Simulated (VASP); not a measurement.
# VGaGe (P-6m2) in VASP: single point with LDA

Aim: the single point of VGaGe with LDA.

Program: VASP 6.6.1. These are calculated values, not measurements. Logs are shortened: lines on timing, memory, paths and dates and some standing lists are left out, and cuts for length are marked.

## (1) Starting point

It takes space group P-6m2 (No. 187, hexagonal). Conventional cell: a = 3.948 Å, b = 3.948 Å, c = 4.146 Å, α = 90.00°, β = 90.00°, γ = 120.00°. V (site symmetry -6m2) has 6 Ga at 3.08 Å and 6 Ge at 3.08 Å as nearest neighbours. Around Ga (site symmetry -6m2) lie 3 Ge at 2.28 Å. Around Ge (site symmetry -6m2) lie 3 Ga at 2.28 Å.

The cell was built by a generator and needn't be a form met in nature.

## (2) Single point, LDA

INCAR reads:

```
SYSTEM = VGaGe
PREC = Accurate
ENCUT = 520
EDIFF = 1E-7
ISMEAR = 0
SIGMA = 0.1
LREAL = .FALSE.
LASPH = .TRUE.
NELM = 60
ALGO = Fast
ISIF = 2
LWAVE = .FALSE.
LCHARG = .FALSE.
NBANDS = 27
```

KPOINTS reads:

```
regular mesh
0
G
  6 6 4
  0 0 0
```

POSCAR reads:

```
VGaGe
1.0
    3.9483600000      0.0000000000      0.0000000000
   -1.9741800000      3.4193800000      0.0000000000
    0.0000000000      0.0000000000      4.1457800000
V Ga Ge
1 1 1
Direct
    0.0000000000      0.0000000000      0.0000000000
    0.3333333300      0.6666666700      0.5000000000
    0.6666666700      0.3333333300      0.5000000000
```

Potentials or basis: VASP PAW LDA potentials, release 64 (V_sv, Ga_d, Ge_d).

Launch:

```console
$ cat potpaw_LDA.64/V_sv/POTCAR potpaw_LDA.64/Ga_d/POTCAR potpaw_LDA.64/Ge_d/POTCAR > POTCAR
$ mpirun -np 1 vasp_std > vasp.out
```

OUTCAR:

```text
SYSTEM = VGaGe
   PREC = Accurate
   ENCUT = 520
   EDIFF = 1E-7
   ISMEAR = 0
   LREAL = .FALSE.
   LASPH = .TRUE.
   NELM = 60
   ISIF = 2

 ion  position               nearest neighbor table
   1  0.000  0.000  0.000-
   2  0.333  0.667  0.500-   3 2.28   3 2.28   3 2.28
   3  0.667  0.333  0.500-   2 2.28   2 2.28   2 2.28

  LATTYP: Found a hexagonal cell.
 ALAT       =     3.9483600000
 C/A-ratio  =     1.0500005065

  Lattice vectors:

 A1 = (   3.9483600000,   0.0000000000,   0.0000000000)
 A2 = (  -1.9741800000,   3.4193800000,   0.0000000000)
 A3 = (   0.0000000000,   0.0000000000,   4.1457800000)

Analysis of symmetry for initial positions (statically):
=====================================================================
 Subroutine PRICEL returns:
 Original cell was already a primitive cell.

 Routine SETGRP: Setting up the symmetry group for a
 hexagonal supercell.

 Subroutine GETGRP returns: Found 12 space group operations
 (whereof 12 operations were pure point group operations)
 out of a pool of 24 trial point group operations.

The static configuration has the point symmetry D_3h.

Analysis of symmetry for dynamics (positions and initial velocities):
=====================================================================
 Subroutine PRICEL returns:
 Original cell was already a primitive cell.

 Routine SETGRP: Setting up the symmetry group for a
 hexagonal supercell.

 Subroutine GETGRP returns: Found 12 space group operations
 (whereof 12 operations were pure point group operations)
 out of a pool of 24 trial point group operations.

The dynamic configuration has the point symmetry D_3h.

 Subroutine INISYM returns: Found 12 space group operations
 (whereof 12 operations are pure point group operations),
 and found     1 'primitive' translations

----------------------------------------------------------------------------------------

                                     Primitive cell

  volume of cell :      55.9719

  direct lattice vectors                    reciprocal lattice vectors
     3.948360000  0.000000000  0.000000000     0.253269712  0.146225339  0.000000000
    -1.974180000  3.419380000  0.000000000     0.000000000  0.292450678  0.000000000
     0.000000000  0.000000000  4.145780000     0.000000000  0.000000000  0.241209133

  length of vectors
     3.948360000  3.948359945  4.145780000     0.292450674  0.292450678  0.241209133

  position of ions in fractional coordinates (direct lattice)
     0.000000000  0.000000000  0.000000000
     0.333333330  0.666666670  0.500000000
     0.666666670  0.333333330  0.500000000

  ion indices of the primitive-cell ions
   primitive index   ion index
                 1           1
                 2           2
                 3           3

----------------------------------------------------------------------------------------

 KPOINTS: regular mesh

Automatic generation of k-mesh.
 Grid dimensions read from file:
 generate k-points for:    6    6    4

 Generating k-lattice:

  Cartesian coordinates                     Fractional coordinates (reciprocal lattice)
     0.042211619  0.024370890  0.000000000     0.166666667 -0.000000000  0.000000000
     0.000000000  0.048741780  0.000000000     0.000000000  0.166666667  0.000000000
     0.000000000  0.000000000  0.060302283     0.000000000  0.000000000  0.250000000

  Length of vectors
     0.048741779  0.048741780  0.060302283

  Shift w.r.t. Gamma in fractional coordinates (k-lattice)
     0.000000000  0.000000000  0.000000000

 Subroutine IBZKPT returns following result:
 ===========================================

 Found     21 irreducible k-points:

 Following reciprocal coordinates:
            Coordinates               Weight
  0.000000  0.000000  0.000000      1.000000
  0.166667  0.000000  0.000000      6.000000
  0.333333 -0.000000  0.000000      6.000000
  0.500000 -0.000000  0.000000      3.000000
  0.166667  0.166667  0.000000      6.000000
  0.333333  0.166667  0.000000     12.000000
[... 13 lines left out ...]
  0.333333  0.166667  0.500000     12.000000
  0.333333  0.333333  0.500000      2.000000
   k-points           NKPTS =     21   k-points in BZ     NKDIM =     21   number of bands    NBANDS=     27
   number of dos      NEDOS =    301   number of ions     NIONS =      3
   total plane-waves  NPLWV =  28800
   dimension x,y,z NGX =    30 NGY =   30 NGZ =   32
   dimension x,y,z NGXF=    60 NGYF=   60 NGZF=   64
   ions per type =               1   1   1
   NGX,Y,Z   is equivalent  to a cutoff of  12.63, 12.63, 12.83 a.u.
   NGXF,Y,Z  is equivalent  to a cutoff of  25.26, 25.26, 25.66 a.u.
 SYSTEM =  VGaGe
   PREC   = accura    normal or accurate (medium, high low for compatibility)
   ISTART =      0    job   : 0-new  1-cont  2-samecut
   ICHARG =      2    charge: 1-file 2-atom 10-const
   ISPIN  =      1    spin polarized calculation?
   LNONCOLLINEAR =      F non collinear calculations
   LSORBIT =      F    spin-orbit coupling
   LASPH  =      T    aspherical Exc in radial PAW
   ENCUT  =  520.0 eV  38.22 Ry    6.18 a.u.   7.34  7.34  7.71*2*pi/ulx,y,z
   NELM   =     60;   NELMIN=  2; NELMDL= -5     # of ELM steps
   EDIFF  = 0.1E-06   stopping-criterion for ELM
   LREAL  =      F    real-space projection
   EDIFFG = 0.1E-05   stopping-criterion for IOM
   NSW    =      0    number of steps for IOM
   IBRION =     -1    ionic relax: 0-MD 1-quasi-New 2-CG
   NFREE  =      0    steps in history (QN), initial steepest desc. (CG)
   ISIF   =      2    stress and relaxation
   ISYM   =      2    0-nonsym 1-usesym 2-fastsym
   POTIM  = 0.5000    time-step for ionic-motion
   TEBEG  =    0.0;   TEEND  =   0.0 temperature during run
   PSTRESS=    0.0 pullay stress
   NELECT =      40.0000    total number of electrons
   NUPDOWN=      -1.0000    fix difference up-down
   EMIN   =  10.00;   EMAX   =-10.00  energy-range for DOS
   EFERMI =   0.00;   METHOD = LEGACY
   ISMEAR =     0;   SIGMA  =   0.10  broadening in eV -4-tet -1-fermi 0-gaus
   EFERMI_NEDOS =   21; number of points for ismear=-14 and -15
   IALGO  =     68    algorithm
   IMIX   =      4    mixing-type and parameters
     AMIX     =   0.40;   BMIX     =  1.00
     AMIX_MAG =   1.60;   BMIX_MAG =  1.00
  volume/ion in A,a.u.               =      18.66       125.91
  Fermi-wavevector in a.u.,A,eV,Ry     =   1.463653  2.765903 29.147479  2.142279
  Thomas-Fermi vector in A             =   2.579722
   LORBIT       =      0    0 simple, 1 ext, 2 COOP (PROOUT), +10 PAW based schemes
   GGA     = CA    functional components
   LHFCALC =     F    Hartree Fock is set to
   AEXX    =    0.0000 exact exchange contribution
   IVDW    =     0    specifies the selected vdW correction
   LEPSILON=     F    determine dielectric tensor
   LRPA    =     F    only Hartree local field effects (RPA)
 non-spin polarized calculation
 RMM-DIIS sequential band-by-band and
 Gauss-broadening in eV      SIGMA  =   0.10
  energy-cutoff  :      520.00
  volume of cell :       55.97
 maximum number of plane-waves:      1533
 NGX is ok and might be reduce to    30
   NGX = 15   NGY = 15   NGZ = 15

 number of electron      40.0000037 magnetization

 Free energy of the ion-electron system (eV)
  ---------------------------------------------------
  ext. energy  EPLUGINS =         0.00000000
  ---------------------------------------------------
  free energy    TOTEN  =       -16.07226531 eV

  energy without entropy =      -16.03776287  energy(sigma->0) =      -16.05501409

 E-fermi :   6.5448     XC(G=0): -11.3586

 val. band max:        6.5437679597   @ k =   0.1667   0.1667   0.5000
 cond. band min:       6.5535965651   @ k =   0.3333  -0.0000   0.5000
 fundamental gap:      0.0098286054
 Fermi energy:         6.5447944928

 k-point     1 :       0.0000    0.0000    0.0000
  band No.  band energies     occupation
      1     -57.3961      2.00000
      2     -31.6675      2.00000
      3     -31.6675      2.00000
      4     -31.6621      2.00000
      5     -18.6575      2.00000
      6     -18.6575      2.00000
[... 19 lines left out ...]
     26       9.3949      0.00000
     27       9.3949      0.00000

 k-point     2 :       0.1667    0.0000    0.0000
  band No.  band energies     occupation
      1     -57.3959      2.00000
      2     -31.6701      2.00000
      3     -31.6681      2.00000
      4     -31.6618      2.00000
      5     -18.6598      2.00000
      6     -18.6566      2.00000
[... 19 lines left out ...]
     26      10.9793      0.00000
     27      11.0402      0.00000

 k-point     3 :       0.3333   -0.0000    0.0000
  band No.  band energies     occupation
      1     -57.3956      2.00000
      2     -31.6752      2.00000
      3     -31.6694      2.00000
      4     -31.6612      2.00000
      5     -18.6642      2.00000
      6     -18.6549      2.00000
[... 19 lines left out ...]
     26      10.7207      0.00000
     27      12.6918      0.00000

 k-point     4 :       0.5000   -0.0000    0.0000
  band No.  band energies     occupation
      1     -57.3955      2.00000
      2     -31.6779      2.00000
      3     -31.6701      2.00000
      4     -31.6609      2.00000
      5     -18.6664      2.00000
      6     -18.6540      2.00000
[... 19 lines left out ...]
     26       9.8946      0.00000
     27      12.2926      0.00000

 k-point     5 :       0.1667    0.1667    0.0000
  band No.  band energies     occupation
      1     -57.3957      2.00000
      2     -31.6735      2.00000
      3     -31.6696      2.00000
      4     -31.6613      2.00000
      5     -18.6623      2.00000
      6     -18.6561      2.00000
[... 19 lines left out ...]
     26      11.0517      0.00000
     27      11.2800      0.00000

 k-point     6 :       0.3333    0.1667    0.0000
  band No.  band energies     occupation
      1     -57.3955      2.00000
      2     -31.6765      2.00000
      3     -31.6714      2.00000
      4     -31.6608      2.00000
      5     -18.6644      2.00000
      6     -18.6560      2.00000
[... 354 lines left out ...]
      1     -57.3953      2.00000
      2     -31.6773      2.00000
      3     -31.6698      2.00000
      4     -31.6650      2.00000
      5     -18.6659      2.00000
      6     -18.6540      2.00000
[... 19 lines left out ...]
     26      11.2483      0.00000
     27      12.2288      0.00000

 k-point    19 :       0.1667    0.1667    0.5000
  band No.  band energies     occupation
      1     -57.3956      2.00000
      2     -31.6730      2.00000
      3     -31.6693      2.00000
      4     -31.6657      2.00000
      5     -18.6621      2.00000
      6     -18.6562      2.00000
[... 19 lines left out ...]
     26      10.2733      0.00000
     27      11.0098      0.00000

 k-point    20 :       0.3333    0.1667    0.5000
  band No.  band energies     occupation
      1     -57.3953      2.00000
      2     -31.6760      2.00000
      3     -31.6711      2.00000
      4     -31.6651      2.00000
      5     -18.6640      2.00000
      6     -18.6559      2.00000
[... 19 lines left out ...]
     26       9.9386      0.00000
     27      13.6781      0.00000

 k-point    21 :       0.3333    0.3333    0.5000
  band No.  band energies     occupation
      1     -57.3953      2.00000
      2     -31.6743      2.00000
      3     -31.6743      2.00000
      4     -31.6648      2.00000
      5     -18.6618      2.00000
      6     -18.6586      2.00000
[... 19 lines left out ...]
     26      12.9621      0.00000
     27      13.3085      0.00000

------------------------ aborting loop because EDIFF is reached ----------------------------------------

  FORCE on cell =-STRESS in cart. coord.  units (eV):
  Direction    XX          YY          ZZ          XY          YZ          ZX
  --------------------------------------------------------------------------------------
  -------------------------------------------------------------------------------------
  Total       -0.6136999     -0.6136999     -8.1195620      0.0000000      0.0000000      0.0000000
  in kB      -17.5669469    -17.5669462   -232.4196381      0.0000000      0.0000000      0.0000000
  external PRESSURE =     -89.1845104 kB  Pullay stress =       0.0000000 kB

 VOLUME and BASIS-vectors are now :
 -----------------------------------------------------------------------------
  energy-cutoff  :      520.00
  volume of cell :       55.97
      direct lattice vectors                 reciprocal lattice vectors
     3.948360000  0.000000000  0.000000000     0.253269712  0.146225339  0.000000000
    -1.974180000  3.419380000  0.000000000     0.000000000  0.292450678  0.000000000
     0.000000000  0.000000000  4.145780000     0.000000000  0.000000000  0.241209133

 POSITION                                       TOTAL-FORCE (eV/Angst)
 -----------------------------------------------------------------------------------
      0.00000      0.00000      0.00000         0.000000      0.000000      0.000000
     -0.00000      2.27959      2.07289        -0.000000     -0.000000      0.000000
      1.97418      1.13979      2.07289         0.000000      0.000000      0.000000
 -----------------------------------------------------------------------------------
    total drift:                                0.000004     -0.000002      0.000000

  FREE ENERGIE OF THE ION-ELECTRON SYSTEM (eV)
  ---------------------------------------------------
  free  energy   TOTEN  =       -16.0722653098 eV

  energy  without entropy=      -16.0377628690  energy(sigma->0) =      -16.05501409
```

It took 96 s on 1 thread of AMD EPYC 7R43 (Zen 3), shared host; peak memory 0.13 GiB.

Results:

| Quantity | Value |
| --- | --- |
| Free energy | -16.0723 eV |
| Pressure | -8.9 GPa |
| Band gap on the k mesh | none (metal or under the smearing width) |

Levels at points of the mesh, in eV from the Fermi level:
| k point | band 18 | band 19 | band 20 | band 21 | band 22 | band 23 |
| --- | --- | --- | --- | --- | --- | --- |
| (0.00, 0.00, 0.00) | -1.94 | -1.44 | -0.05 | -0.05 | 0.34 | 1.15 |
| (0.50, 0.00, 0.00) | -2.14 | -1.75 | -0.20 | 0.28 | 0.42 | 1.24 |
| (0.00, 0.00, 0.50) | -0.91 | -0.50 | -0.50 | -0.41 | -0.41 | -0.01 |
| (0.50, 0.00, 0.50) | -3.32 | -2.59 | 0.18 | 0.33 | 0.45 | 0.92 |

Caveat: the k mesh is coarse (spacing up to 0.38 Å⁻¹), so the values aren't converged.
